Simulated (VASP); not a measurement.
InN (relaxed from the rock salt structure, space group Fm-3m): computed properties

Method: PBEsol GGA, VASP's PBE PAW potentials (set 64) (plane waves; VASP 6.6.1).

- space group: Fm-3m (225)
- cell: a = b = c = 4.6504 Å, α = β = γ = 90.00°
- volume per atom: 12.57 Å³/atom
- band gap (over mesh and band path): none (metal, semimetal or under 0.01 eV)
- density: 8.51 g/cm³

```
CELL_PARAMETERS angstrom
      0.00000     2.32521     2.32521
      2.32521     0.00000     2.32521
      2.32521     2.32521     0.00000
ATOMIC_POSITIONS crystal
  In 0.00000 0.00000 0.00000
  N  0.50000 0.50000 0.50000
```

Unless said otherwise, spin-orbit coupling is left out, though it shifts the bands of the heavy elements here.

The structure was generated: InN was put into the rock salt type (Fm-3m), which need not be its known phase. It was relaxed first. Symmetry was kept, so distortions that lower it aren't found.
